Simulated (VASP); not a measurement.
Consider the following.

```
CELL_PARAMETERS angstrom
      0.00000     2.18970     2.18970
      2.18970     0.00000     2.18970
      2.18970     2.18970     0.00000
ATOMIC_POSITIONS crystal
  Si 0.00000 0.00000 0.00000
  C  0.25000 0.25000 0.25000
```

Method: PBE GGA, VASP's PBE PAW potentials (set 64) (plane waves; VASP 6.6.1). Numerical set-up: 600 eV cut-off, 10×10×10 Γ-centred mesh, Gaussian smearing of 0.050 eV, potentials Si C.

Stress in GPa, positive for a compressed cell; the cube axes lie along x, y and z, and the ions stay on their sites.

```
strain                                      σxx    σyy    σzz
----------------------------------------  -----  -----  -----
none                                      -0.14  -0.14  -0.14
εxx = -1.0 %, εyy = -1.0 %, εzz = -1.0 %   6.65   6.65   6.65
εyy = +0.5 %                              -0.76  -2.05  -0.76
εzz = +2.0 %                              -2.45  -2.45  -7.71
εxx = +1.5 %, εyy = +1.5 %                -7.34  -7.34  -3.65
```

Task: Fit C11 and C12 to these rows, and predict the stress for εxx = +4.0 %, εyy = +4.0 %, εzz = +4.0 %.

Result: Least squares on Δσ_i = −C11 ε_i − C12 (ε_j + ε_k) over all components shown gives C11 = 382 GPa and C12 = 125 GPa, and so σxx, σyy, σzz = -25.45, -25.45, -25.45 GPa. The run gave -19.87, -19.87, -19.87 GPa; the difference holds the non-linear terms and numerical noise.

Left out are shears, moved atoms, failed runs and, from the fit, strains over 2.5 %.

The compound is SiC in the zinc blende structure.
